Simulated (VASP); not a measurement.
OSZICAR of a VASP run on MoSe₂ (2H layered):

### OSZICAR
```
       N       E                     dE             d eps       ncg     rms          rms(c)
DAV:   1     0.375278478348E+03    0.37528E+03   -0.25496E+04  1168   0.126E+03
DAV:   2    -0.205546886957E+02   -0.39583E+03   -0.38615E+03  1265   0.338E+02
DAV:   3    -0.415856257377E+02   -0.21031E+02   -0.20857E+02  1284   0.678E+01
DAV:   4    -0.420315965163E+02   -0.44597E+00   -0.44400E+00  1251   0.952E+00
DAV:   5    -0.420420463876E+02   -0.10450E-01   -0.10441E-01  1296   0.131E+00    0.241E+01
DAV:   6    -0.407962313781E+02    0.12458E+01   -0.18260E+01  1081   0.213E+01    0.746E+00
DAV:   7    -0.403272081814E+02    0.46902E+00   -0.11147E+01  1090   0.150E+01    0.661E+00
DAV:   8    -0.399704045713E+02    0.35680E+00   -0.15255E+00  1268   0.636E+00    0.163E+00
DAV:   9    -0.399732131555E+02   -0.28086E-02   -0.16929E-01  1305   0.192E+00    0.933E-01
DAV:  10    -0.399683751279E+02    0.48380E-02   -0.36234E-02  1309   0.104E+00    0.136E-01
DAV:  11    -0.399687102478E+02   -0.33512E-03   -0.11509E-03  1207   0.188E-01    0.534E-02
DAV:  12    -0.399687451598E+02   -0.34912E-04   -0.35912E-04  1325   0.104E-01    0.153E-02
DAV:  13    -0.399687713985E+02   -0.26239E-04   -0.49234E-05  1195   0.355E-02    0.119E-02
DAV:  14    -0.399687741520E+02   -0.27536E-05   -0.11847E-05  1189   0.172E-02    0.233E-03
DAV:  15    -0.399687744748E+02   -0.32278E-06   -0.53649E-07   835   0.379E-03
   1 F= -.39968774E+02 E0= -.39968774E+02  d E =-.399688E+02
```

Which electronic solver shows in the log?

It is blocked Davidson (ALGO = Normal, or the opening steps of other solvers). The INCAR had ALGO = Normal.

Can the final energy be trusted as converged?

Self-consistency was reached. It stopped with EDIFF = 1E-6, NELM = 100, NSW = 60 and EDIFFG = -0.02 after 1 ionic step (PBE GGA, plane waves, VASP's PBE PAW potentials (set 64)). Without a dispersion term in the relaxation, distances and binding between the weakly bound layers, chains or molecules are unreliable, and so is what depends on them.

The compound is MoSe2 in the 2H layered structure. It was relaxed first, which changed the volume by +11 %. The start is the result of an earlier pass.
